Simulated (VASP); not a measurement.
An input for the unnamed code (written as the equivalent of a VASP run, and not itself run):

Unnamed-code input:
```yaml
crystal:
  lattice:
    - [4.0351355, 0.0000000, 0.0000000]
    - [0.0000000, 4.0351355, 0.0000000]
    - [0.0000000, 0.0000000, 4.0351355]
  atoms:
    - { symbol: Tl, position: [0.0000000, 0.0000000, 0.0000000] }
    - { symbol: Br, position: [0.5000000, 0.5000000, 0.5000000] }
kpoints:
  mp_grid: { grid: [7, 7, 7] }
hamiltonian:
  xc: r2scan
  pseudopotentials: { kind: paw }
scf:
  occupations: { method: gaussian, width: 0.05 }
  max_iter: 100
output: { forces: true, stress: true, eigenvalues: true }
```

Q: Write the VASP files for the same calculation (r2SCAN).

A: One answer among several that fit: 
File KPOINTS:
```
Automatic mesh
0
G
 7 7 7
0 0 0
```

POSCAR:
```
TlBr
8.0702710
  0.5000000057   0.0000000000   0.0000000000
  0.0000000000   0.5000000057   0.0000000000
  0.0000000000   0.0000000000   0.5000000057
Tl Br
1 1
Cart
  0.0000000000   0.0000000000   0.0000000000
  0.2500000029   0.2500000029   0.2500000029
```

**INCAR**
```
SYSTEM = TlBr
PREC = Accurate
ENCUT = 520
EDIFF = 1E-7
NELM = 100
ALGO = Normal
LREAL = .FALSE.
LASPH = .TRUE.
ISMEAR = 0
SIGMA = 0.05
METAGGA = R2SCAN
LMIXTAU = .TRUE.
LMAXMIX = 4
LWAVE = .FALSE.
LCHARG = .FALSE.
ISIF = 2
```

POTCAR, in this order: Tl_d Br (PBE.64 set). Program: vasp_std.

Limits of the translation: each code has its own PAW files, so the cut-off isn't converted (ENCUT is set for VASP's; basis.ecutwfc is left out, and the unnamed code then takes the one that its files recommend); the unnamed code stops its SCF on the density residual and VASP on the energy change (EDIFF).

The compound is TlBr in the CsCl type structure. This cell is one point of a volume scan, at 1.03 of the reference volume.
